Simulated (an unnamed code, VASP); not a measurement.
# One calculation of TeMoS, two programs

```
CELL_PARAMETERS angstrom
3.32676 0.00000 0.00000
-1.66338 2.88106 0.00000
0.00000 0.00000 32.00000
ATOMIC_POSITIONS crystal
Mo 0.00000 0.00000 0.50450
S 0.33333 0.66667 0.55073
Te 0.33333 0.66667 0.44477
```

The cell was built by a generator and needn't be a form met in nature.

Alike in both runs: functional PBE; dispersion D3(BJ); k mesh 6 × 6 × 1; occupations gaussian, width 0.1 eV; no spin polarisation.

The unnamed code relaxed the structure, and its values are those at the end. VASP's run is a single point on that final structure, the one shown.

|  | VASP | unnamed code |
| --- | --- | --- |
| version | VASP 6.6.1 | unnamed code |
| potentials or method | VASP PAW PBE potentials, release 64 (Mo_sv, S, Te) | scalar-relativistic, plane waves, PAW |
| plane-wave cutoff (eV) | 520 | 420 |
| valence electrons in the cell | 26 | 36 |

```tsv
	VASP	unnamed code	unnamed code less VASP
gap on the k mesh at the Fermi level (eV)	1.20	1.19	-0.010
least direct gap on the mesh (eV)	1.51	1.51	-0.001
rms of the force components (eV/Å)	0.007	0.003	-0.0043
```

With one functional, cell and mesh, what is left measures potentials, basis and numerics. The two sets of potentials don't hold the same shells in valence.

Caveats: spin-orbit coupling is left out, which moves the levels of the heavy elements.

Time and hardware:

- unnamed code: 41 s of wall time on 1 thread of an Arm Neoverse V1, started by `dft run input.yaml --threads 1 --pin off --max-ram 3072MiB --backend cpu --events-out ev --progress --plain --runs-dir out`.

Each time is that of a single run on a host shared with other jobs, which can slow it. The unnamed code's time covers its whole relaxation, of 6 steps. The unnamed code was a development build.
